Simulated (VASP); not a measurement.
Level of theory: r2SCAN meta-GGA, VASP's PBE PAW potentials (set 64) (plane waves; VASP). Each cell was relaxed at this level, without spin-orbit coupling.

Q: Which of these comes out without a gap?
(A) BeTe, F-43m (216)
(B) SiC (6H polytype), P6_3mc (186)
(C) Sc, P6_3/mmc (194)
(D) BaHfO3, Pm-3m (221)

A: C, Sc, P6_3/mmc (194). The others have gaps of 2.37 eV (BeTe, F-43m (216)), 4.12 eV (BaHfO3, Pm-3m (221)), 2.40 eV (SiC (6H polytype), P6_3mc (186)).
